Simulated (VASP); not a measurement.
# Te3W2Se (an interface model) in VASP: further runs, part 2 of 2

VASP 6.6.1.

**3. Relaxation of the atoms, PBEsol+D4**

Input file INCAR:

```
PREC = Accurate ; ENCUT = 520
EDIFF = 1E-6 ; ISMEAR = 0
SIGMA = 0.04 ; LREAL = False
LASPH = True ; NELM = 100
ALGO = Fast ; ISIF = 2
LWAVE = False ; LCHARG = False
LDIPOL = True ; IDIPOL = 3
DIPOL = 0.5 0.5 0.501 ; GGA = PS
IVDW = 13 ; IBRION = 2
NSW = 90 ; EDIFFG = -0.006
```

Input file KPOINTS:

```
regular mesh
0
Gamma
  12 12 1
```

Input file POSCAR:

```
Te3W2Se
1.0
    3.4112734072      0.0000000000      0.0000000000
   -1.7056367036      2.9542494092      0.0000000000
    0.0000000000      0.0000000000     25.3200000000
Te W Se
3 2 1
Selective dynamics
Direct
    0.6666670000      0.3333330000      0.2962085308  F F T
    0.6666670000      0.3333330000      0.4399684044  T T T
    0.3333330000      0.6666670000      0.7037914692  T T T
    0.3333330000      0.6666670000      0.3680884676  T T T
    0.0000000000      0.0000000000      0.6323064771  T T T
    0.3333330000      0.6666670000      0.5663507109  F F T
```

Potentials or basis: VASP PAW PBE potentials, release 64 (Te, W_sv, Se).

Launch:

```console
$ cat potpaw_PBE.64/Te/POTCAR potpaw_PBE.64/W_sv/POTCAR potpaw_PBE.64/Se/POTCAR > POTCAR
$ mpirun -np 1 vasp_std > vasp.out
```

OUTCAR:

```text
PREC = Accurate
   ENCUT = 520
   EDIFF = 1E-6
   ISMEAR = 0
   LREAL = False
   LASPH = True
   NELM = 100
   ISIF = 2
   GGA = PS
   IVDW = 13
   IBRION = 2
   NSW = 90
   EDIFFG = -0.006

 ion  position               nearest neighbor table
   1  0.667  0.333  0.296-   4 2.68   4 2.68   4 2.68   2 3.64
   2  0.667  0.333  0.440-   4 2.68   4 2.68   4 2.68   1 3.64
   3  0.333  0.667  0.704-   5 2.67   5 2.67   5 2.67
   4  0.333  0.667  0.368-   2 2.68   1 2.68   2 2.68   1 2.68   2 2.68   1 2.68
   5  0.000  0.000  0.632-   6 2.58   6 2.58   6 2.58   3 2.67   3 2.67   3 2.67
   6  0.333  0.667  0.566-   5 2.58   5 2.58   5 2.58

  LATTYP: Found a hexagonal cell.
 ALAT       =     3.4112734072
 C/A-ratio  =     7.4224481528

  Lattice vectors:

 A1 = (   3.4112734072,   0.0000000000,   0.0000000000)
 A2 = (  -1.7056367036,   2.9542494092,   0.0000000000)
 A3 = (   0.0000000000,   0.0000000000,  25.3200000000)

Analysis of symmetry for initial positions (statically):
=====================================================================
 Subroutine PRICEL returns:
 Original cell was already a primitive cell.

 Routine SETGRP: Setting up the symmetry group for a
 hexagonal supercell.

 Subroutine GETGRP returns: Found  6 space group operations
 (whereof  6 operations were pure point group operations)
 out of a pool of 24 trial point group operations.

The static configuration has the point symmetry C_3v.

Analysis of symmetry for dynamics (positions and initial velocities):
=====================================================================
 Subroutine PRICEL returns:
 Original cell was already a primitive cell.

 Routine SETGRP: Setting up the symmetry group for a
 hexagonal supercell.

 Subroutine GETGRP returns: Found  6 space group operations
 (whereof  6 operations were pure point group operations)
 out of a pool of 24 trial point group operations.

The dynamic configuration has the point symmetry C_3v.

Analysis of constrained symmetry for selective dynamics:
=====================================================================
 Subroutine PRICEL returns:
 Original cell was already a primitive cell.

 Routine SETGRP: Setting up the symmetry group for a
 hexagonal supercell.

 Subroutine GETGRP returns: Found  6 space group operations
 (whereof  6 operations were pure point group operations)
 out of a pool of 24 trial point group operations.

The constrained configuration has the point symmetry C_3v.

 Subroutine INISYM returns: Found  6 space group operations
 (whereof  6 operations are pure point group operations),
 and found     1 'primitive' translations

----------------------------------------------------------------------------------------

                                     Primitive cell

  volume of cell :     255.1687

  direct lattice vectors                    reciprocal lattice vectors
     3.411273407  0.000000000  0.000000000     0.293145662  0.169247728  0.000000000
    -1.705636704  2.954249409  0.000000000     0.000000000  0.338495456  0.000000000
     0.000000000  0.000000000 25.320000000     0.000000000  0.000000000  0.039494471

  length of vectors
     3.411273407  3.411273389 25.320000000     0.338495454  0.338495456  0.039494471

  position of ions in fractional coordinates (direct lattice)
[... 87 lines left out ...]
   ISIF   =      2    stress and relaxation
   ISYM   =      2    0-nonsym 1-usesym 2-fastsym
   POTIM  = 0.5000    time-step for ionic-motion
   TEBEG  =    0.0;   TEEND  =   0.0 temperature during run
   PSTRESS=    0.0 pullay stress
   NELECT =      52.0000    total number of electrons
   NUPDOWN=      -1.0000    fix difference up-down
   EMIN   =  10.00;   EMAX   =-10.00  energy-range for DOS
   EFERMI =   0.00;   METHOD = LEGACY
   ISMEAR =     0;   SIGMA  =   0.04  broadening in eV -4-tet -1-fermi 0-gaus
   EFERMI_NEDOS =   21; number of points for ismear=-14 and -15
   IALGO  =     68    algorithm
   IMIX   =      4    mixing-type and parameters
     AMIX     =   0.40;   BMIX     =  1.00
     AMIX_MAG =   1.60;   BMIX_MAG =  1.00
  volume/ion in A,a.u.               =      42.53       286.99
  Fermi-wavevector in a.u.,A,eV,Ry     =   0.963386  1.820535 12.627728  0.928112
  Thomas-Fermi vector in A             =   2.092926
   LORBIT       =      0    0 simple, 1 ext, 2 COOP (PROOUT), +10 PAW based schemes
   GGA     = PS    functional components
   LHFCALC =     F    Hartree Fock is set to
   AEXX    =    0.0000 exact exchange contribution
   IVDW    =    13    specifies the selected vdW correction
   LEPSILON=     F    determine dielectric tensor
   LRPA    =     F    only Hartree local field effects (RPA)
 conjugate gradient relaxation of ions
 non-spin polarized calculation
 RMM-DIIS sequential band-by-band and
 Gauss-broadening in eV      SIGMA  =   0.04
  energy-cutoff  :      520.00
  volume of cell :      255.17
 maximum number of plane-waves:      6919
 NGX is ok and might be reduce to    28
   NGX = 13   NGY = 13   NGZ = 95

--------------------------------------- Ionic step        1  -------------------------------------------

 number of electron      52.0000000 magnetization

 Free energy of the ion-electron system (eV)
  ---------------------------------------------------
  ext. energy  EPLUGINS =         0.00000000
  ---------------------------------------------------
  free energy    TOTEN  =       -43.04259338 eV

  energy without entropy =      -43.04259338  energy(sigma->0) =      -43.04259338

------------------------ aborting loop because EDIFF is reached ----------------------------------------

 vacuum level on the upper side and lower side of the slab       (xc-potential included)        -0.359        -0.026

  DFT-D4 for vdW energy calculation

  Edisp (eV):   -1.64192

  FORCE on cell =-STRESS in cart. coord.  units (eV):
  Direction    XX          YY          ZZ          XY          YZ          ZX
  --------------------------------------------------------------------------------------
  -------------------------------------------------------------------------------------
  Total       0.45578     0.45578     0.57484    -0.00000     0.00000     0.00000
  in kB       2.86177     2.86177     3.60936    -0.00000     0.00000     0.00000
  external pressure =        3.11 kB  Pullay stress =        0.00 kB
[... 109 lines left out ...]
  FREE ENERGIE OF THE ION-ELECTRON SYSTEM (eV)
  ---------------------------------------------------
  free  energy   TOTEN  =       -44.7283856247 eV

  energy  without entropy=      -44.7283856247  energy(sigma->0) =      -44.72838562

[... ionic steps 4 to 21 ...]

--------------------------------------- Ionic step       22  -------------------------------------------

 number of electron      52.0000000 magnetization

------------------------ aborting loop because EDIFF is reached ----------------------------------------
[... 83 lines left out ...]
--------------------------------------- Ionic step       24  -------------------------------------------

 number of electron      52.0000000 magnetization

 dipolmoment           0.000000      0.000000     -0.023907 electrons x Angstroem

 Free energy of the ion-electron system (eV)
  ---------------------------------------------------
  ext. energy  EPLUGINS =         0.00000000
  ---------------------------------------------------
  free energy    TOTEN  =       -43.07522441 eV

  energy without entropy =      -43.07522441  energy(sigma->0) =      -43.07522441

 E-fermi :   2.6551     XC(G=0):  -6.2824

 val. band max:        2.4338508004   @ k =   0.0000   0.0000   0.0000
 cond. band min:       3.1825885799   @ k =   0.3333   0.3333   0.0000
 fundamental gap:      0.7487377794
 Fermi energy:         2.6550980716

 k-point     1 :       0.0000    0.0000    0.0000
  band No.  band energies     occupation
      1     -72.0352      2.00000
      2     -71.4646      2.00000
      3     -36.2771      2.00000
      4     -36.1862      2.00000
      5     -36.1862      2.00000
      6     -35.7686      2.00000
[... 635 lines left out ...]
     30       4.2358      0.00000
     31       4.9976      0.00000

------------------------ aborting loop because EDIFF is reached ----------------------------------------

 vacuum level on the upper side and lower side of the slab       (xc-potential included)        -0.319         0.098

  DFT-D4 for vdW energy calculation

  Edisp (eV):   -1.66861

  FORCE on cell =-STRESS in cart. coord.  units (eV):
  Direction    XX          YY          ZZ          XY          YZ          ZX
  --------------------------------------------------------------------------------------
  -------------------------------------------------------------------------------------
  Total       0.09379     0.09379    -0.06624     0.00000     0.00000     0.00000
  in kB       0.58890     0.58890    -0.41593     0.00000     0.00000     0.00000
  external pressure =        0.25 kB  Pullay stress =        0.00 kB
[... 21 lines left out ...]
  FREE ENERGIE OF THE ION-ELECTRON SYSTEM (eV)
  ---------------------------------------------------
  free  energy   TOTEN  =       -44.7438365663 eV

  energy  without entropy=      -44.7438365663  energy(sigma->0) =      -44.74383657

 reached required accuracy - stopping structural energy minimisation

 vacuum level on the upper side and lower side of the slab         6.420         6.846
```

It took 24 min on 1 thread of AMD EPYC 9R45 (Zen 5), shared host; peak memory 0.47 GiB.

Results:

```
Free energy                : -44.7438 eV
Energy gained by relaxing  : 9.9 meV/atom
Ionic steps                : 24
Band gap on the k mesh     : 0.75 eV, indirect (least direct gap 0.93 eV)
Dispersion energy per atom : -0.278 eV
```

Step by step:
```
step  energy change (eV)  largest force (eV/Å)  pressure (GPa)
   1              0.0000                1.3894            0.31
   2             -0.0211                1.1168           -0.11
   3             -0.0439                0.2645            0.02
   4             -0.0479                0.0899           -0.15
   5             -0.0483                0.0417           -0.21
   6             -0.0483                0.0471           -0.22
   7             -0.0486                0.0427           -0.21
   8             -0.0495                0.0865           -0.18
   9             -0.0508                0.1766           -0.13
  10             -0.0518                0.3570           -0.02
  11             -0.0519                0.3557           -0.01
  12             -0.0521                0.3524           -0.01
  13             -0.0524                0.3460           -0.01
  14             -0.0530                0.3328            0.01
  15             -0.0541                0.3032            0.03
  16             -0.0560                0.2467            0.08
  17             -0.0581                0.1344            0.19
  18             -0.0584                0.1116            0.24
  19             -0.0588                0.0808            0.19
  20             -0.0592                0.0394            0.08
  21             -0.0593                0.0205            0.05
  22             -0.0593                0.0082            0.03
  23             -0.0593                0.0082            0.03
  24             -0.0593                0.0039            0.03
```

Final structure:
```
CELL_PARAMETERS angstrom
3.41127 0.00000 0.00000
-1.70564 2.95425 0.00000
0.00000 0.00000 25.32000
ATOMIC_POSITIONS crystal
Te 0.66667 0.33333 0.29916
Te 0.66667 0.33333 0.44480
Te 0.33333 0.66667 0.70024
W 0.33333 0.66667 0.37193
W 0.00000 0.00000 0.62703
Se 0.33333 0.66667 0.56354
```

Caveat: the PAW data sets were made with another functional, which shifts forces and pressure a little; spin-orbit coupling is left out, which moves the levels of the heavy elements. As with any semilocal functional, this PBEsol gap is likely too small.
